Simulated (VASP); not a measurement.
**BaTe in VASP 6.6.1, relaxation**

INCAR

```
EDIFFG = -5E-3
LWAVE = .FALSE.
NELM = 74
SIGMA = 0.02
ISMEAR = -1
ENCUT = 600
LCHARG = .FALSE.
POTIM = 3
LREAL = .FALSE.
IBRION = 1
LASPH = .TRUE.
EDIFF = 1E-7
PREC = Accurate
NBANDS = 15
NSW = 30
GGA = PE
ISIF = 3
```

KPOINTS

```
KPOINTS created by Atomic Simulation Environment
0
Gamma
6 6 6
0 0 0
```

POSCAR

```
Ba Te
 1.0000000000000000
     0.0000000000000000    3.6605770000000000    3.6605770000000000
     3.6605770000000000    0.0000000000000000    3.6605770000000000
     3.6605770000000000    3.6605770000000000    0.0000000000000000
 Ba  Te
   1   1
Cartesian
  0.0000000000000000  0.0000000000000000  0.0000000000000000
  3.6605770000000000  3.6605770000000000  3.6605770000000000
```

The recommended PBE PAW datasets give the neutral cell 16 valence electrons.

Command

```
mpirun -np 1 vasp_std
```

OSZICAR

```
N       E                     dE             d eps       ncg     rms          rms(c)
DAV:   1     0.922674600972E+02    0.92267E+02   -0.67138E+03   480   0.988E+02
DAV:   2    -0.201912000555E+01   -0.94287E+02   -0.86623E+02   641   0.160E+02
DAV:   3    -0.847675110302E+01   -0.64576E+01   -0.64119E+01   634   0.450E+01
DAV:   4    -0.869698009919E+01   -0.22023E+00   -0.22019E+00   627   0.831E+00
DAV:   5    -0.870138285260E+01   -0.44028E-02   -0.44027E-02   691   0.100E+00    0.321E+00
DAV:   6    -0.854878802518E+01    0.15259E+00   -0.17903E-01   550   0.199E+00    0.209E+00
DAV:   7    -0.855058117092E+01   -0.17931E-02   -0.12567E-01   607   0.191E+00    0.855E-01
DAV:   8    -0.856098510203E+01   -0.10404E-01   -0.19533E-02   480   0.965E-01    0.195E-01
DAV:   9    -0.856124055590E+01   -0.25545E-03   -0.12529E-03   648   0.209E-01    0.769E-02
DAV:  10    -0.856154440455E+01   -0.30385E-03   -0.49979E-04   494   0.150E-01    0.162E-02
...
DAV:  10    -0.862970389270E+01   -0.56589E-07   -0.78331E-09   247   0.731E-04
   5 F= -.86297039E+01 E0= -.86297039E+01  d E =-.213557E-02
       N       E                     dE             d eps       ncg     rms          rms(c)
DAV:   1    -0.862974301722E+01   -0.39181E-04   -0.90634E-04   606   0.184E-01    0.279E-02
DAV:   2    -0.862971752498E+01    0.25492E-04   -0.46607E-05   536   0.468E-02    0.134E-02
DAV:   3    -0.862970824630E+01    0.92787E-05   -0.31413E-05   713   0.315E-02    0.470E-03
DAV:   4    -0.862970796704E+01    0.27926E-06   -0.43412E-07   529   0.469E-03    0.328E-03
DAV:   5    -0.862970744250E+01    0.52454E-06   -0.24860E-07   637   0.293E-03    0.929E-04
DAV:   6    -0.862970736371E+01    0.78786E-07   -0.13234E-08   240   0.814E-04
   6 F= -.86297074E+01 E0= -.86297074E+01  d E =-.347102E-05
```

Standard output (part)

```
POSCAR found type information on POSCAR BaTe
 POSCAR found :  2 types and       2 ions
 LDA part: xc-table for (Slater+PW92), standard interpolation
 POSCAR, INCAR and KPOINTS ok, starting setup
 WAVECAR not read
 entering main loop
 BRION: g(F)=  0.237E-59 g(S)=  0.800E+00
 bond charge predicted
 BRION: g(F)=  0.129E-61 g(S)=  0.114E+03 retain N=  1 mean eig= 0.09
 eig:   0.094
 bond charge predicted
 BRION: g(F)=  0.485E-61 g(S)=  0.160E+00 retain N=  1 mean eig= 0.09
 eig:   0.090
 bond charge predicted
 BRION: g(F)=  0.154E-59 g(S)=  0.284E-01 retain N=  1 mean eig= 0.15
 eig:   0.155
 bond charge predicted
 BRION: g(F)=  0.132E-59 g(S)=  0.527E-04 retain N=  1 mean eig= 0.15
 eig:   0.148
 bond charge predicted
 BRION: g(F)=  0.228E-60 g(S)=  0.109E-06 retain N=  1 mean eig= 0.14
 eig:   0.142
 reached required accuracy - stopping structural energy minimisation
```

From OUTCAR

```
k-points           NKPTS =     16   k-points in BZ     NKDIM =     16   number of bands    NBANDS=     15

   NELECT =      16.0000    total number of electrons

   dimension x,y,z NGX =    42 NGY =   42 NGZ =   42
   dimension x,y,z NGXF=    84 NGYF=   84 NGZF=   84

  energy-cutoff  :      600.00
  volume of cell :       89.08
      direct lattice vectors                 reciprocal lattice vectors
    -0.000000000  3.544712076  3.544712076    -0.141055180  0.141055180  0.141055180
     3.544712076 -0.000000000  3.544712076     0.141055180 -0.141055180  0.141055180
     3.544712076  3.544712076  0.000000000     0.141055180  0.141055180 -0.141055180

 k-points in reciprocal lattice and weights: KPOINTS created by Atomic Simulation Env
   0.00000000  0.00000000  0.00000000       0.005
   0.16666667  0.00000000  0.00000000       0.037
   0.33333333  0.00000000  0.00000000       0.037
   0.50000000  0.00000000  0.00000000       0.019
   0.16666667  0.16666667  0.00000000       0.028
   0.33333333  0.16666667  0.00000000       0.111
   0.50000000  0.16666667  0.00000000       0.111
  -0.33333333  0.16666667  0.00000000       0.111
   ...

 E-fermi :   2.5150

 k-point     1 :       0.0000    0.0000    0.0000
  band No.  band energies     occupation
      1     -25.0787      2.00000
      2     -10.2222      2.00000
      3     -10.2222      2.00000
      4     -10.2222      2.00000
      5      -7.4162      2.00000
      6       2.0424      2.00000
      7       2.0424      2.00000
      8       2.0424      2.00000
      9       4.8080      0.00000
     10       4.9887      0.00000
     11       4.9887      0.00000
     12       4.9887      0.00000
     13       5.5660      0.00000
     14       5.5660      0.00000
     15       9.0235      0.00000

 k-point     2 :       0.1667    0.0000    0.0000
  band No.  band energies     occupation
      1     -25.0760      2.00000
      2     -10.3196      2.00000
      3     -10.2249      2.00000
      4     -10.2249      2.00000
      5      -7.2524      2.00000
      6       1.2744      2.00000
      7       1.6926      2.00000
      8       1.6926      2.00000
      9       5.0091      0.00000
     10       5.3101      0.00000
     11       5.3101      0.00000
     12       5.8795      0.00000
     13       6.2797      0.00000
     14       6.2797      0.00000
     15       9.8015      0.00000

 k-point     3 :       0.3333    0.0000    0.0000
  band No.  band energies     occupation
      1     -25.0707      2.00000
      2     -10.4917      2.00000
      3     -10.2302      2.00000
      4     -10.2302      2.00000
      5      -6.9375      2.00000
      6       0.2940      2.00000
      7       1.1881      2.00000
      8       1.1881      2.00000
      9       5.4253      0.00000
     10       6.1313      0.00000
     11       6.1313      0.00000
     12       7.2189      0.00000
     13       7.8355      0.00000
     14       7.8355      0.00000
     15       9.9156      0.00000

 ...

  Total       -0.0005008     -0.0005008     -0.0005008      0.0000000      0.0000000      0.0000000
  in kB       -0.0090079     -0.0090079     -0.0090079      0.0000000      0.0000000      0.0000000
  external PRESSURE =      -0.0090079 kB  Pullay stress =       0.0000000 kB

 POSITION                                       TOTAL-FORCE (eV/Angst)
 -----------------------------------------------------------------------------------
      0.00000      0.00000     -0.00000        -0.000000     -0.000000     -0.000000
      3.54471      3.54471      3.54471         0.000000      0.000000      0.000000
 -----------------------------------------------------------------------------------
    total drift:                               -0.000000     -0.000000     -0.000000

  FREE ENERGIE OF THE ION-ELECTRON SYSTEM (eV)
  ---------------------------------------------------
  free  energy   TOTEN  =        -8.6297073637 eV

  energy  without entropy=       -8.6297073637  energy(sigma->0) =       -8.62970736
```

```tsv
ionic step	ΔE (meV/atom)	volume (Å³)	largest force (eV/Å)	pressure (GPa)	electronic steps
1	0.0	98.10	0.000	-2.22	14
2	1886.6	50.90	0.000	51.09	13
3	-27.8	92.75	0.000	-1.05	13
4	-33.0	90.56	0.000	-0.45	10
5	-34.1	89.02	0.000	0.02	10
6	-34.1	89.08	0.000	0.00	6
```

It converged. Results: relaxed cell vector lengths 5.013, 5.013, 5.013 Å; relaxed cell volume 89.08 Å³.

One setting is odd (ionic step far too long), but here it hardly changes the result.

On sound settings the PBE relaxation ends at 89.07 Å³.

The run took about 71 s on one core of a shared host (Intel Xeon 6975P-C) and held 0.28 GiB at most.
